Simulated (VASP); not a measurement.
Input:

```yaml
crystal:
  lattice:
    - [5.74876, 0.00000, 0.00000]
    - [-2.87438, 4.97857, 0.00000]
    - [0.00000, 0.00000, 5.25417]
  atoms:
    - { symbol: Cs, position: [0.33333, 0.66667, 0.27080] }
    - { symbol: Cs, position: [0.66667, 0.33333, 0.72920] }
    - { symbol: Pt, position: [0.00000, 0.00000, 0.00000] }
    - { symbol: C, position: [0.00000, 0.00000, 0.37877] }
    - { symbol: C, position: [0.00000, 0.00000, 0.62123] }
```

The numbers are results of PBE GGA, VASP's PBE PAW potentials (set 64) (plane waves; VASP), not measurements. Run with 500 eV cut-off, 4×4×4 Γ-centred mesh, Gaussian smearing of 0.050 eV, potentials Cs_sv Pt C.

Estimate the energy per atom (σ→0).

* **energy per atom (σ→0)**: -5326 meV/atom

Only differences to runs with the same potentials and settings are physical.

The structure comes from a computed database's Cs2PtC2 entry (P-3m1); how it stands against other phases isn't given here. It was relaxed first.
